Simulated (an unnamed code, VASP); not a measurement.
# Cross-check of GaAsH2 (GaAs wire along [110], 8 atoms a period, H-terminated) between VASP and the unnamed code, part 2 of 2

One calculation is typed for both programs; each brings its own data sets. How far apart do they land? The cell is taken from a series of runs on this material, whose earlier steps may have relaxed, scaled, displaced or heated it; both programs get it as it stands.

VASP 6.6.1 and the unnamed code.

So far: The structure; VASP: single point, r2SCAN.

## Step 3: unnamed code: single point, r2SCAN

Level of this step: the unnamed code beside VASP: Kohn-Sham DFT, plane waves, r2SCAN (unnamed code).

The unnamed code runs on its default PAW (the set named soft_2) files.

The same cell, functional, mesh and smearing now go to the unnamed code, which takes its cutoff from its data sets.

Input file input.yaml:

```yaml
crystal:
  lattice:
    - [15.795, 0.0, 0.0]
    - [0.0, 13.446, 0.0]
    - [0.0, 0.0, 4.1444656179]
  atoms:
    - { symbol: H, position: [0.405019767, 0.245033809, 0.0] }
    - { symbol: Ga, position: [0.449009037, 0.349269119, 0.0] }
    - { symbol: H, position: [0.22492104, 0.603003565, 0.5] }
    - { symbol: H, position: [0.22492104, 0.396996435, 0.5] }
    - { symbol: Ga, position: [0.271209671, 0.5, 0.5] }
    - { symbol: As, position: [0.541071477, 0.645912801, 0.5] }
    - { symbol: As, position: [0.541071477, 0.354087199, 0.5] }
    - { symbol: H, position: [0.603408082, 0.732729074, 0.5] }
    - { symbol: H, position: [0.603408082, 0.267270926, 0.5] }
    - { symbol: Ga, position: [0.631350472, 0.5, 0.5] }
    - { symbol: As, position: [0.364117334, 0.5, 0.0] }
    - { symbol: H, position: [0.405019767, 0.754966191, 0.0] }
    - { symbol: Ga, position: [0.449009037, 0.650730881, 0.0] }
    - { symbol: As, position: [0.721377865, 0.5, 0.0] }
    - { symbol: H, position: [0.784636397, 0.585138347, 0.0] }
    - { symbol: H, position: [0.784636397, 0.414861653, 0.0] }
kpoints:
  mp_grid: { grid: [1, 1, 15] }
  band_path: { path: ["Γ", Z], npoints: 50 }
scf:
  occupations: { method: fermi_dirac, width: 0.05 }
hamiltonian:
  xc: r2scan
```

Run with:

```
$ dft run input.yaml --threads 4 --pin off --max-ram 16384MiB --backend cpu --events-out ev --progress --plain --runs-dir out
```

Numbers of over 12 decimals in the logs are rounded to 6 here.

The log of the run:

```text
Engine: dft, aarch64-unknown-linux-gnu
Pseudopotentials: kind: paw
Pseudopotential: H, paw, valence charge 1, recommended cutoff 500 eV (meta_gga), H.paw
Pseudopotential: Ga, paw, valence charge 13, recommended cutoff 500 eV (meta_gga), Ga.paw
Pseudopotential: As, paw, valence charge 15, recommended cutoff 500 eV (meta_gga), As.paw
Functional definition: r2SCAN
  parameter k0 = 0.174
  parameter k1 = 0.065
  parameter a1 = 4.9479
  exchange = r2scan_x(k0 = k0, k1 = k1, a1 = a1)
  correlation = r2scan_c
Crystal: 16 atoms, lattice volume = 880.200 Å³
Basis set: ecut = 500 eV, 22427 PW (Γ), exchange–correlation on 480×400×128 points (64 copies of the dense FFT grid, shifted against one another)
Bands: 76, of which v1, the nominal top of the filled ones, is band 60 counted from 1 (59 counted from 0)
Symmetry: 4 space group operations
Space group: Pmm2 (ITA 25), of the structure as read, at distance tolerance 9.6e-5 Å
k-points: 8 of 15
Non-local potential: H, projectors of the file, l = 0: 2, l = 1: 1
Non-local potential: Ga, projectors of the file, l = 0: 2, l = 1: 2, l = 2: 3, l = 3: 1
Non-local potential: As, projectors of the file, l = 0: 2, l = 1: 2, l = 2: 3, l = 3: 1
PAW form: soft (Blöchl's): semilocal exchange-correlation on the pseudo side does not see the compensation charge
PAW frozen core: Ga, regenerated for the run's functional (the file was generated under x = pbe(κ = 0.804, μ = 0.219515), c = pbe(β = 0.066725))
PAW frozen core: As, regenerated for the run's functional (the file was generated under x = pbe(κ = 0.804, μ = 0.219515), c = pbe(β = 0.066725))
PAW one-centre angular grid: H, 302 points (default); XC on 160 Gauss nodes
PAW one-centre angular grid: Ga, 590 points (default); XC on 160 Gauss nodes
PAW one-centre angular grid: As, 590 points (default); XC on 160 Gauss nodes
Initial density: superposition of atomic densities (neutral atoms: chi_scale 0, normalization atom), corrected by the library's trained network
Initial wavefunctions: pseudopotential atomic-orbital guess
Functional: x = r2scan, c = r2scan; τ floored in thin density (d = 2e-4 eV/Å³)
SCF iter   1: F=—  HF=-34747.366014 eV  |F-HF|=—  |Δ(HF+E_count)|=         —  Δρ=4.68e-3  dr2=5.68e-1  dr2_τ=3.83e-2  ethr=1.77e-3  ⟨swp⟩=7.5  Hψ=2624  notcnv=0  defer=11
preconditioner: auto → Resta (q_TF=auto, 1.957 Å⁻¹)  ε∞=1.6  [insulator: Δε(μ)=2.437 eV  Ē_g=14.622 eV  σ=0.050 eV  W_gap=1.00  n_scr=118 (ndim 8)  ℏωp=11.2 eV  f_vac=0.674  D(μ)=0.00/eV (n_scr^D=0)  ε∞_Penn≈1.6  vacuum switching on, ρ_ref=1.6e-2 e/Å³]
SCF iter   2: F=—  HF=-34747.144558 eV  |F-HF|=—  |Δ(HF+E_count)|=   2.21e-1  Δρ=1.83e-3  dr2=8.17e-2  dr2_τ=8.45e-4  ethr=4.73e-4  ⟨swp⟩=3.8  Hψ=1140  notcnv=0  defer=80
SCF iter   3: F=—  HF=-34747.132137 eV  |F-HF|=—  |Δ(HF+E_count)|=   1.24e-2  Δρ=1.04e-3  dr2=8.94e-3  dr2_τ=8.01e-5  ethr=6.81e-5  ⟨swp⟩=3.0  Hψ=977  notcnv=0  defer=80
SCF iter   4: F=—  HF=-34747.137716 eV  |F-HF|=—  |Δ(HF+E_count)|=   5.58e-3  Δρ=3.29e-4  dr2=9.89e-4  dr2_τ=1.27e-5  ethr=7.45e-6  ⟨swp⟩=2.5  Hψ=807  notcnv=0  defer=80
SCF iter   5: F=—  HF=-34747.138496 eV  |F-HF|=—  |Δ(HF+E_count)|=   7.79e-4  Δρ=8.20e-5  dr2=6.67e-5  dr2_τ=1.46e-6  ethr=8.24e-7  ⟨swp⟩=2.0  Hψ=896  notcnv=0  defer=80
SCF iter   6: F=—  HF=-34747.138524 eV  |F-HF|=—  |Δ(HF+E_count)|=   2.85e-5  Δρ=2.80e-5  dr2=7.39e-6  dr2_τ=1.89e-7  ethr=5.56e-8  ⟨swp⟩=2.0  Hψ=941  notcnv=0  defer=80
SCF iter   7: F=—  HF=-34747.138539 eV  |F-HF|=—  |Δ(HF+E_count)|=   1.46e-5  Δρ=1.00e-5  dr2=7.66e-7  dr2_τ=2.34e-8  ethr=6.16e-9  ⟨swp⟩=2.0  Hψ=848  notcnv=0  defer=80
SCF iter   8: F=—  HF=-34747.138543 eV  |F-HF|=—  |Δ(HF+E_count)|=   4.55e-6  Δρ=3.09e-6  dr2=1.64e-7  dr2_τ=2.94e-9  ethr=8.33e-11  ⟨swp⟩=15.6  Hψ=3038  notcnv=0
SCF iter   9: F=-34747.138543 eV  HF=-34747.138543 eV  |F-HF|=1.22e-8  |Δ(HF+E_count)|=   2.70e-7  Δρ=9.23e-7  dr2=1.17e-8  dr2_τ=2.85e-10  ethr=8.33e-11  ⟨swp⟩=6.5  Hψ=1937  notcnv=0
SCF 1 converged in 9 iterations: F = -34747.138543 eV  dr2 = 1.17e-8
  greatest PAW one-centre occupation: 0.999 electrons in one spin orbital (limit 2), on the As atom at site 5 (counted from 0), in its partial waves of l = 2
NSCF: frozen V_eff on 51 k-points
SCF converged after 9 iterations
Free energy (F): -34747.138543 eV
Harris-Foulkes:  -34747.138543 eV  (|F-HF|=1.22e-8)
Internal energy: -34747.138543 eV  (E = F + TS)
E sigma→0 (E₀):  -34747.138543 eV
Entropy (-TS):   -0.000000 eV (-0.000 meV/atom)
Fermi energy:    -1.507250 eV
--- Per-component energies (eV) ---
  E_band       = -2501.209716
  E_kinetic    = 971.956227
  E_local      = -56071.689988  (includes V_loc(G=0)·N_el)
  E_nonlocal   = -960.251825
  E_hartree    = 27509.259298
  E_xc         = -612.516129
  E_vxc        = -670.121421  (∫ρ·V_xc dr)
  E_paw        = -15411.238327  (= ΣΔE_a)
  E_vpaw       = -826.293306  (= ΣTr[D̂ρ^β])
  E_aug_tail   = -0.003508  (compensation charges beyond the density's cutoff)
  E_vtau       = 36.669862  (kinetic-family band-sum trace: ∫τ·v_τ [+ j·A + Jᵃ·Aᵃ] dr)
  E_ewald      = 9835.787618
  E_core_change = -8.441910  (= ΣΔE_core)
  E_smearing   = -0.000000  (= −TS)
  E_closure    = -0.000000  (closes the sum)
  Σ components = -34747.138543   (vs F -34747.138543, Δ=0.00e0)
--- Band table (eV; the first three rows and the last of 8) ---
  k-point 0: bands = [... 56 lower, -3.4462, -3.3761, -3.1227, -2.3307, -0.6893, 0.1578, 0.2846, 0.8830, ... 12 higher]
  k-point 1: bands = [... 56 lower, -3.5866, -3.3760, -3.1085, -2.4666, -0.4485, 0.3528, 0.5038, 1.0429, ... 12 higher]
  k-point 2: bands = [... 56 lower, -3.7734, -3.4027, -3.2442, -2.6826, 0.1137, 0.6742, 0.9527, 1.2887, ... 12 higher]
  k-point 7: bands = [... 56 lower, -4.0311, -3.8322, -3.7643, -3.6172, 0.5081, 0.7110, 0.8492, 1.2145, ... 12 higher]
```

Run time: 3.9 min. Hardware: 4 threads of Arm Neoverse N1, shared host; peak memory 4.4 GiB.

## Step 4: Differences

Known differences besides the potentials themselves: VASP keeps PBE cores, the unnamed code makes them for the functional; the data sets hold 120 valence electrons in the unnamed code (on its default PAW (the set named soft_2) files) and 80 in VASP; the cutoff is 500 eV in the unnamed code and 440 eV in VASP. Total energies have different zeros and are not compared.

Both answers:

```
              quantity  unnamed  VASP  difference
gap on the k mesh (eV)   1.641  1.634      +0.008
```

A gap on the mesh is an upper bound, since the band edges may lie between its points.

## Step 5: Results

```
difference in gap on the k mesh (single point, r2SCAN) : 0.0078 eV
```

**Reading.** The difference in gap on the k mesh is 0.0078 eV (single point, r2SCAN), within the 0.08 eV picked in this series as the mark of a large difference. The data sets hold unlike numbers of valence electrons (120 in the unnamed code and 80 in VASP), so part of the differences may come from the potentials. How closely two codes agree says nothing of how well the functional describes the real material.

[Lines on the potential files, build, host, timing and source positions are cut from VASP's logs without a mark.]

[Logs are printed without paths, hosts, clocks, repeated set-up lines and the standing remarks that a program may print on its own settings, such as how far it seeks lower states.]

[Hosts, paths, dates, database ids (printed as entryN), source tags and the programs' standing remarks are cut or masked in the printed files.]

[VASP runs that did not converge can be left out without a line of their own.]
